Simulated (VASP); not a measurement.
A convergence study with VASP on BaTiO3 (cubic perovskite): one setting is varied, all else stays as given below, so the limit is that of these other settings. ε∞ is the independent-particle value.

```
CELL_PARAMETERS angstrom
      4.00000     0.00000     0.00000
      0.00000     4.00000     0.00000
      0.00000     0.00000     4.00000
ATOMIC_POSITIONS crystal
  Ba 0.00000 0.00000 0.00000
  Ti 0.50000 0.50000 0.50000
  O  0.50000 0.00000 0.50000
  O  0.00000 0.50000 0.50000
  O  0.50000 0.50000 0.00000
```

Computed with LDA (Ceperley-Alder, Perdew-Zunger), VASP's LDA PAW potentials (set 64) (plane waves; VASP 6.6.1). The tightest run used: 700 eV cut-off, 4×4×4 Γ-centred mesh, Gaussian smearing of 0.050 eV, potentials Ba_sv Ti_sv O.

```json
[
 {"setting": "NBANDS = 21", "mean ε∞": "2.92", "bands": "21"},
 {"setting": "NBANDS = 22", "mean ε∞": "3.61", "bands": "22"},
 {"setting": "NBANDS = 24", "mean ε∞": "5.46", "bands": "24"},
 {"setting": "NBANDS = 28", "mean ε∞": "6.78", "bands": "28"}
]
```

These are the cheaper rows. Estimate the results at NBANDS = 148, and how far the last row shown lies from them.

```json
[
 {"quantity": "mean ε∞", "tightest run": "7.76", "last row shown is off by": "-0.98"}
]
```

The compound is BaTiO3 in the cubic perovskite structure, the ideal cubic form; the compound distorts at low or room temperature. The cell was not relaxed at this level.
